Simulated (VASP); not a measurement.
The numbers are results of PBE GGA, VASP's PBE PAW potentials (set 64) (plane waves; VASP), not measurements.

Input for VASP

KPOINTS:
```
Automatic mesh
0
Gamma
6 4 1
0 0 0
```

INCAR:
```
# general
SYSTEM  = CdO(110) slab
PREC    = Normal
ENCUT   = 450
LREAL   = Auto
LASPH   = T

# electronic loop
EDIFF   = 1E-5
NELM    = 100
NELMIN  = 4
ALGO    = Normal
LMAXMIX = 4

# smearing
ISMEAR  = 0
SIGMA   = 0.05

# functional
GGA     = PE

# ions
IBRION  = 2
NSW     = 50
ISIF    = 2
EDIFFG  = -0.03

# output
LWAVE   = T
LCHARG  = F

# other
LDIPOL  = T
IDIPOL  = 3
DIPOL   = 0.5 0.5 0.5
```

### POSCAR
```
CdO(110) slab
1
    3.3818138864     0.0000000000     0.0000000000
    0.0000000000     4.7826068788    -0.0000000000
   -0.0000000000    -0.0000000000    32.1727073895
Cd O
10 10
Direct
  0.0000000000   0.0000000000   0.2634930000
  0.5000000000   0.5000000000   0.3160500000
  0.0000000000   0.0000000000   0.3686070000
  0.5000000000   0.5000000000   0.4211640000
  0.0000000000   0.0000000000   0.4737210000
  0.5000000000   0.5000000000   0.5262790000
  0.0000000000   0.0000000000   0.5788360000
  0.5000000000   0.5000000000   0.6313930000
  0.0000000000   0.0000000000   0.6839500000
  0.5000000000   0.5000000000   0.7365070000
  0.5000000000   0.0000000000   0.3160500000
  0.0000000000   0.5000000000   0.2634930000
  0.5000000000   0.0000000000   0.4211640000
  0.0000000000   0.5000000000   0.3686070000
  0.5000000000   0.0000000000   0.5262790000
  0.0000000000   0.5000000000   0.4737210000
  0.5000000000   0.0000000000   0.6313930000
  0.0000000000   0.5000000000   0.5788360000
  0.5000000000   0.0000000000   0.7365070000
  0.0000000000   0.5000000000   0.6839500000
```

POTCAR, in this order: Cd O (PBE.64 set). Program: vasp_std.

What VASP printed:

**OUTCAR**
```
 ion  position               nearest neighbor table
   1  0.000  0.000  0.263-  11 2.39  11 2.39  12 2.39  12 2.39   3 3.38   2 3.38   2 3.38   2 3.38
                             2 3.38
   2  0.500  0.500  0.316-  12 2.39  14 2.39  12 2.39  14 2.39  11 2.39  11 2.39   4 3.38   3 3.38
                             1 3.38   1 3.38   3 3.38   3 3.38   1 3.38   1 3.38   3 3.38
   3  0.000  0.000  0.369-  11 2.39  13 2.39  11 2.39  13 2.39  14 2.39  14 2.39   1 3.38   5 3.38
                             4 3.38   2 3.38   2 3.38   4 3.38   4 3.38   2 3.38   2 3.38   4 3.38
   4  0.500  0.500  0.421-  14 2.39  16 2.39  14 2.39  16 2.39  13 2.39  13 2.39   2 3.38   5 3.38
                             5 3.38   3 3.38   5 3.38   3 3.38   3 3.38   3 3.38   5 3.38   6 3.38
   5  0.000  0.000  0.474-  13 2.39  13 2.39  16 2.39  16 2.39  15 2.39  15 2.39   3 3.38   4 3.38
                             4 3.38   4 3.38   4 3.38   6 3.38   6 3.38   6 3.38   6 3.38   7 3.38
   6  0.500  0.500  0.526-  18 2.39  18 2.39  15 2.39  15 2.39  16 2.39  16 2.39   8 3.38   7 3.38
                             7 3.38   7 3.38   7 3.38   5 3.38   5 3.38   5 3.38   5 3.38   4 3.38
   7  0.000  0.000  0.579-  15 2.39  17 2.39  15 2.39  17 2.39  18 2.39  18 2.39   9 3.38   8 3.38
                             6 3.38   6 3.38   8 3.38   8 3.38   6 3.38   6 3.38   8 3.38   5 3.38
   8  0.500  0.500  0.631-  18 2.39  20 2.39  18 2.39  20 2.39  17 2.39  17 2.39   6 3.38  10 3.38
                             9 3.38   7 3.38   7 3.38   9 3.38   9 3.38   7 3.38   7 3.38   9 3.38
   9  0.000  0.000  0.684-  17 2.39  19 2.39  17 2.39  19 2.39  20 2.39  20 2.39   7 3.38  10 3.38
                            10 3.38   8 3.38  10 3.38   8 3.38   8 3.38   8 3.38  10 3.38
  10  0.500  0.500  0.737-  20 2.39  20 2.39  19 2.39  19 2.39   8 3.38   9 3.38   9 3.38   9 3.38
                             9 3.38
  11  0.500  0.000  0.316-   1 2.39   3 2.39   1 2.39   3 2.39   2 2.39   2 2.39
  12  0.000  0.500  0.263-   2 2.39   2 2.39   1 2.39   1 2.39
  13  0.500  0.000  0.421-   3 2.39   5 2.39   3 2.39   5 2.39   4 2.39   4 2.39
  14  0.000  0.500  0.369-   2 2.39   4 2.39   2 2.39   4 2.39   3 2.39   3 2.39
  15  0.500  0.000  0.526-   7 2.39   7 2.39   6 2.39   6 2.39   5 2.39   5 2.39
  16  0.000  0.500  0.474-   4 2.39   4 2.39   5 2.39   5 2.39   6 2.39   6 2.39
  17  0.500  0.000  0.631-   7 2.39   9 2.39   7 2.39   9 2.39   8 2.39   8 2.39
  18  0.000  0.500  0.579-   6 2.39   8 2.39   6 2.39   8 2.39   7 2.39   7 2.39
  19  0.500  0.000  0.737-   9 2.39   9 2.39  10 2.39  10 2.39
  20  0.000  0.500  0.684-   8 2.39  10 2.39   8 2.39  10 2.39   9 2.39   9 2.39
  LATTYP: Found a simple orthorhombic cell.
 ALAT       =     3.3818138864
 B/A-ratio  =     1.4142135077
 C/A-ratio  =     9.5134470643
 Subroutine PRICEL returns:
 Original cell was already a primitive cell.
 Subroutine GETGRP returns: Found  8 space group operations
The static configuration has the point symmetry C_2v.
 The point group associated with its full space group is D_2h.
The dynamic configuration has the point symmetry C_2v.
 Subroutine INISYM returns: Found  8 space group operations
 Subroutine IBZKPT returns following result:
 Found     12 irreducible k-points:

 Following reciprocal coordinates:
            Coordinates               Weight
  0.000000  0.000000  0.000000      1.000000
  0.166667  0.000000  0.000000      2.000000
  0.333333  0.000000  0.000000      2.000000
  0.500000  0.000000  0.000000      1.000000
  0.000000  0.250000  0.000000      2.000000
  0.166667  0.250000  0.000000      4.000000
  0.333333  0.250000  0.000000      4.000000
  0.500000  0.250000  0.000000      2.000000
  0.000000  0.500000  0.000000      1.000000
  0.166667  0.500000  0.000000      2.000000
  0.333333  0.500000  0.000000      2.000000
  0.500000  0.500000  0.000000      1.000000
   k-points           NKPTS =     12   k-points in BZ     NKDIM =     12   number of bands    NBANDS=    108
   number of dos      NEDOS =    301   number of ions     NIONS =     20
   total plane-waves  NPLWV =  84672
   dimension x,y,z NGX =    18 NGY =   28 NGZ =  168
   dimension x,y,z NGXF=    36 NGYF=   56 NGZF=  336
   ions per type =              10  10
   PREC   = normal    normal or accurate (medium, high low for compatibility)
   ISTART =      0    job   : 0-new  1-cont  2-samecut
   ICHARG =      2    charge: 1-file 2-atom 10-const
   ISPIN  =      1    spin polarized calculation?
   LNONCOLLINEAR =      F non collinear calculations
   LSORBIT =      F    spin-orbit coupling
   INIWAV =      1    electr: 0-lowe 1-rand  2-diag
   ENCUT  =  450.0 eV  33.07 Ry    5.75 a.u.   5.85  8.27 55.65*2*pi/ulx,y,z
   NELM   =    100;   NELMIN=  4; NELMDL= -5     # of ELM steps
   EDIFF  = 0.1E-04   stopping-criterion for ELM
...
```

**OSZICAR**
```
       N       E                     dE             d eps       ncg     rms          rms(c)
DAV:   1     0.147253078342E+04    0.14725E+04   -0.86025E+04  2656   0.138E+03
DAV:   2     0.495403973904E+02   -0.14230E+04   -0.13708E+04  2952   0.394E+02
DAV:   3    -0.910340861921E+02   -0.14057E+03   -0.13808E+03  2884   0.115E+02
DAV:   4    -0.949460217562E+02   -0.39119E+01   -0.38834E+01  2880   0.186E+01
DAV:   5    -0.950335649631E+02   -0.87543E-01   -0.87390E-01  2976   0.249E+00    0.321E+01
DAV:   6    -0.754756537179E+02    0.19558E+02   -0.94279E+01  4084   0.582E+01    0.265E+01
DAV:   7    -0.754059024099E+02    0.69751E-01   -0.13687E+01  2840   0.137E+01    0.163E+01
DAV:   8    -0.756339789493E+02   -0.22808E+00   -0.58903E+00  3380   0.105E+01    0.785E+00
DAV:   9    -0.749497499854E+02    0.68423E+00   -0.22079E+00  3312   0.693E+00    0.321E+00
DAV:  10    -0.748560107501E+02    0.93739E-01   -0.67704E-01  2868   0.247E+00    0.105E+00
DAV:  11    -0.748590671614E+02   -0.30564E-02   -0.47617E-02  2840   0.790E-01    0.798E-01
DAV:  12    -0.748560847065E+02    0.29825E-02   -0.87187E-03  3028   0.332E-01    0.639E-01
DAV:  13    -0.748566214722E+02   -0.53677E-03   -0.41125E-03  2832   0.246E-01    0.448E-01
DAV:  14    -0.748563533600E+02    0.26811E-03   -0.63292E-04  3056   0.142E-01    0.358E-01
DAV:  15    -0.748563449474E+02    0.84126E-05   -0.11979E-04  2816   0.427E-02    0.308E-01
DAV:  16    -0.748563447955E+02    0.15183E-06   -0.16930E-04  2400   0.417E-02    0.225E-01
DAV:  17    -0.748566794278E+02   -0.33463E-03   -0.70214E-04  2780   0.105E-01    0.494E-02
DAV:  18    -0.748568227560E+02   -0.14333E-03   -0.58493E-05  2536   0.334E-02    0.480E-02
DAV:  19    -0.748569319908E+02   -0.10923E-03   -0.22915E-05  2168   0.209E-02    0.228E-02
DAV:  20    -0.748570714110E+02   -0.13942E-03   -0.96081E-06  1808   0.129E-02    0.154E-02
DAV:  21    -0.748571782408E+02   -0.10683E-03   -0.10089E-05  1836   0.102E-02    0.194E-02
DAV:  22    -0.748572350077E+02   -0.56767E-04   -0.49048E-06  1724   0.666E-03    0.112E-02
DAV:  23    -0.748572481086E+02   -0.13101E-04   -0.22969E-06  1760   0.532E-03    0.318E-03
DAV:  24    -0.748572520003E+02   -0.38917E-05   -0.72909E-07  1660   0.285E-03
   1 F= -.74857252E+02 E0= -.74854451E+02  d E =-.748573E+02
       N       E                     dE             d eps       ncg     rms          rms(c)
DAV:   1    -0.749081648469E+02   -0.50917E-01   -0.46159E+01  2656   0.214E+01    0.112E+00
DAV:   2    -0.749518323592E+02   -0.43668E-01   -0.50676E-01  2740   0.219E+00    0.411E-01
DAV:   3    -0.749510979600E+02    0.73440E-03   -0.57632E-03  2968   0.318E-01    0.281E-01
DAV:   4    -0.749510646512E+02    0.33309E-04   -0.22472E-03  3092   0.286E-01    0.151E-01
DAV:   5    -0.749507875308E+02    0.27712E-03   -0.13717E-03  3080   0.164E-01    0.354E-02
DAV:   6    -0.749508067597E+02   -0.19229E-04   -0.23050E-04  2752   0.615E-02    0.272E-02
DAV:   7    -0.749508045813E+02    0.21784E-05   -0.22048E-05  2076   0.210E-02
   2 F= -.74950805E+02 E0= -.74947964E+02  d E =-.935526E-01
       N       E                     dE             d eps       ncg     rms          rms(c)
DAV:   1    -0.748557611619E+02    0.95046E-01   -0.15320E+02  2632   0.390E+01    0.225E+00
DAV:   2    -0.750113769231E+02   -0.15562E+00   -0.17847E+00  2752   0.422E+00    0.847E-01
DAV:   3    -0.750083205952E+02    0.30563E-02   -0.19712E-02  2920   0.592E-01    0.563E-01
DAV:   4    -0.750080616202E+02    0.25898E-03   -0.75946E-03  2992   0.566E-01    0.223E-01
DAV:   5    -0.750073970367E+02    0.66458E-03   -0.39118E-03  3168   0.322E-01    0.892E-02
DAV:   6    -0.750073789596E+02    0.18077E-04   -0.60140E-04  2756   0.112E-01    0.492E-02
DAV:   7    -0.750073766966E+02    0.22630E-05   -0.13225E-04  2492   0.570E-02    0.292E-02
DAV:   8    -0.750073829578E+02   -0.62612E-05   -0.26368E-05  2260   0.204E-02
   3 F= -.75007383E+02 E0= -.75004492E+02  d E =-.150131E+00
       N       E                     dE             d eps       ncg     rms          rms(c)
DAV:   1    -0.750058472026E+02    0.15295E-02   -0.35416E+00  2640   0.587E+00    0.332E-01
DAV:   2    -0.750092273353E+02   -0.33801E-02   -0.39572E-02  2760   0.600E-01    0.162E-01
DAV:   3    -0.750091397178E+02    0.87617E-04   -0.53833E-04  2936   0.113E-01    0.105E-01
DAV:   4    -0.750091471165E+02   -0.73987E-05   -0.23279E-04  3108   0.106E-01    0.539E-02
DAV:   5    -0.750091152274E+02    0.31889E-04   -0.14259E-04  2828   0.595E-02    0.137E-02
DAV:   6    -0.750091196940E+02   -0.44665E-05   -0.26629E-05  2156   0.204E-02
   4 F= -.75009120E+02 E0= -.75006235E+02  d E =-.151868E+00
       N       E                     dE             d eps       ncg     rms          rms(c)
DAV:   1    -0.750090061790E+02    0.10905E-03   -0.11849E-01  2656   0.107E+00    0.586E-02
DAV:   2    -0.750091185623E+02   -0.11238E-03   -0.12893E-03  2744   0.109E-01    0.276E-02
DAV:   3    -0.750091166151E+02    0.19472E-05   -0.15629E-05  1812   0.193E-02    0.182E-02
DAV:   4    -0.750091169228E+02   -0.30768E-06   -0.62436E-06  1612   0.191E-02
   5 F= -.75009117E+02 E0= -.75006230E+02  d E =-.151865E+00
       N       E                     dE             d eps       ncg     rms          rms(c)
DAV:   1    -0.750110503869E+02   -0.19338E-02   -0.49737E+00  2624   0.697E+00    0.372E-01
DAV:   2    -0.750146589910E+02   -0.36086E-02   -0.45265E-02  2880   0.745E-01    0.170E-01
DAV:   3    -0.750144706106E+02    0.18838E-03   -0.12183E-03  2980   0.181E-01    0.125E-01
DAV:   4    -0.750143792073E+02    0.91403E-04   -0.28062E-04  3088   0.125E-01    0.682E-02
DAV:   5    -0.750143496338E+02    0.29573E-04   -0.26388E-04  2844   0.110E-01    0.200E-02
DAV:   6    -0.750143527097E+02   -0.30758E-05   -0.86780E-05  2792   0.602E-02
   6 F= -.75014353E+02 E0= -.75011432E+02  d E =-.523579E-02
       N       E                     dE             d eps       ncg     rms          rms(c)
DAV:   1    -0.750142441718E+02    0.10546E-03   -0.10337E+00  2648   0.318E+00    0.178E-01
DAV:   2    -0.750150012152E+02   -0.75704E-03   -0.95136E-03  2864   0.343E-01    0.812E-02
DAV:   3    -0.750149584587E+02    0.42757E-04   -0.26369E-04  2960   0.839E-02    0.596E-02
DAV:   4    -0.750149402087E+02    0.18250E-04   -0.63093E-05  2632   0.605E-02    0.319E-02
DAV:   5    -0.750149362862E+02    0.39225E-05   -0.56846E-05  2476   0.503E-02
   7 F= -.75014936E+02 E0= -.75011997E+02  d E =-.581936E-02
       N       E                     dE             d eps       ncg     rms          rms(c)
DAV:   1    -0.750151453142E+02   -0.20511E-03   -0.65264E-01  2712   0.277E+00    0.149E-01
DAV:   2    -0.750159859725E+02   -0.84066E-03   -0.93293E-03  2808   0.320E-01    0.556E-02
DAV:   3    -0.750159596766E+02    0.26296E-04   -0.14457E-04  2920   0.608E-02    0.363E-02
DAV:   4    -0.750159536601E+02    0.60165E-05   -0.38771E-05  2292   0.518E-02
   8 F= -.75015954E+02 E0= -.75013009E+02  d E =-.101737E-02
       N       E                     dE             d eps       ncg     rms          rms(c)
DAV:   1    -0.750149207191E+02    0.10390E-02   -0.12224E+00  2696   0.379E+00    0.210E-01
DAV:   2    -0.750164653560E+02   -0.15446E-02   -0.17248E-02  2808   0.433E-01    0.782E-02
DAV:   3    -0.750164161823E+02    0.49174E-04   -0.26665E-04  2904   0.832E-02    0.505E-02
DAV:   4    -0.750163993388E+02    0.16844E-04   -0.73635E-05  2380   0.724E-02    0.230E-02
DAV:   5    -0.750163978360E+02    0.15028E-05   -0.61925E-05  2856   0.380E-02
   9 F= -.75016398E+02 E0= -.75013446E+02  d E =-.146155E-02
```

File OUTCAR:
```
------------------------ aborting loop because EDIFF is reached ----------------------------------------
  FORCE on cell =-STRESS in cart. coord.  units (eV):
  Direction    XX          YY          ZZ          XY          YZ          ZX
  --------------------------------------------------------------------------------------
  Total        0.2456463    -10.3033975     -2.6572853      0.0000000      0.0000000      0.0000000
  in kB        0.7563430    -31.7240804     -8.1817606      0.0000000      0.0000000      0.0000000
  external PRESSURE =     -13.0498327 kB  Pullay stress =       0.0000000 kB
  volume of cell :      520.36
      direct lattice vectors                 reciprocal lattice vectors
     3.381813886  0.000000000  0.000000000     0.295699300  0.000000000  0.000000000
     0.000000000  4.782606879  0.000000000     0.000000000  0.209090989  0.000000000
     0.000000000  0.000000000 32.172707389     0.000000000  0.000000000  0.031082246
  FREE ENERGIE OF THE ION-ELECTRON SYSTEM (eV)
  ---------------------------------------------------
  free  energy   TOTEN  =       -75.0163978360 eV

  energy  without entropy=      -75.0104941991  energy(sigma->0) =      -75.01344602

 reached required accuracy - stopping structural energy minimisation
```
(Selected blocks of OUTCAR.)

File CONTCAR:
```
CdO(110) slab
   1.00000000000000
     3.3818138863999998    0.0000000000000000    0.0000000000000000
     0.0000000000000000    4.7826068788000002    0.0000000000000000
     0.0000000000000000    0.0000000000000000   32.1727073894999975
  Cd              O
    10    10
Direct
     0.0000000000000000    0.0000000000000000    0.2656584412857227
     0.5000000000000000    0.5000000000000000    0.3136104736861521
     0.0000000000000000    0.0000000000000000    0.3689098045226113
     0.5000000000000000    0.5000000000000000    0.4206844157036775
     0.0000000000000000    0.0000000000000000    0.4738722149931316
     0.5000000000000000    0.5000000000000000    0.5261277850068685
     0.0000000000000000    0.0000000000000000    0.5793155842963225
     0.5000000000000000    0.5000000000000000    0.6310901954773889
     0.0000000000000000    0.0000000000000000    0.6863895263138479
     0.5000000000000000    0.5000000000000000    0.7343415587142773
     0.5000000000000000    0.0000000000000000    0.3143606361292338
     0.0000000000000000    0.5000000000000000    0.2657856838395448
     0.5000000000000000    0.0000000000000000    0.4206444967576264
     0.0000000000000000    0.5000000000000000    0.3685873359041677
     0.5000000000000000    0.0000000000000000    0.5262085893345614
     0.0000000000000000    0.5000000000000000    0.4737914106654387
     0.5000000000000000    0.0000000000000000    0.6314126640958323
     0.0000000000000000    0.5000000000000000    0.5793555032423735
     0.5000000000000000    0.0000000000000000    0.7342143161604551
     0.0000000000000000    0.5000000000000000    0.6856393638707663
```

File OUTCAR:
```
 val. band max:       -1.4829795324   @ k =   0.0000   0.2500   0.0000

 cond. band min:      -1.4680411587   @ k =   0.0000   0.5000   0.0000


 Fermi energy:        -1.4699150064

 k-point     1 :       0.0000    0.0000    0.0000
  band No.  band energies     occupation
      1     -18.6538      2.00000
      2     -18.6192      2.00000
      3     -18.4845      2.00000
      4     -18.2975      2.00000
      5     -18.0881      2.00000
      6     -18.0410      2.00000
      7     -17.9882      2.00000
      8     -17.9669      2.00000
      9     -17.5764      2.00000
     10     -17.5762      2.00000
     11      -9.2392      2.00000
     12      -9.2383      2.00000
     13      -9.0378      2.00000
     14      -9.0374      2.00000
     15      -8.8513      2.00000
     16      -8.8512      2.00000
     17      -8.7889      2.00000
     18      -8.7670      2.00000
     19      -8.6641      2.00000
     20      -8.6588      2.00000
     21      -8.6561      2.00000
     22      -8.6561      2.00000
     23      -8.5671      2.00000
     24      -8.5326      2.00000
     25      -8.5213      2.00000
     26      -8.4759      2.00000
     27      -8.4363      2.00000
     28      -8.3818      2.00000
     29      -8.3812      2.00000
     30      -8.3713      2.00000
     31      -8.3394      2.00000
     32      -8.3107      2.00000
     33      -8.3101      2.00000
     34      -8.2871      2.00000
     35      -8.2629      2.00000
     36      -8.2078      2.00000
     37      -8.1930      2.00000
     38      -8.1651      2.00000
     39      -8.1480      2.00000
     40      -8.1202      2.00000
     41      -8.1106      2.00000
     42      -8.0812      2.00000
     43      -8.0188      2.00000
     44      -7.9941      2.00000
     45      -7.9854      2.00000
     46      -7.9437      2.00000
     47      -7.9186      2.00000
     48      -7.8692      2.00000
     49      -7.8221      2.00000
     50      -7.8219      2.00000
     51      -7.7971      2.00000
...
```

At this cut-off the stress carries a Pulay error, which pulls relaxed volumes low.

The cell is a thin slab with vacuum, built from CdO (rock salt): (110) face.
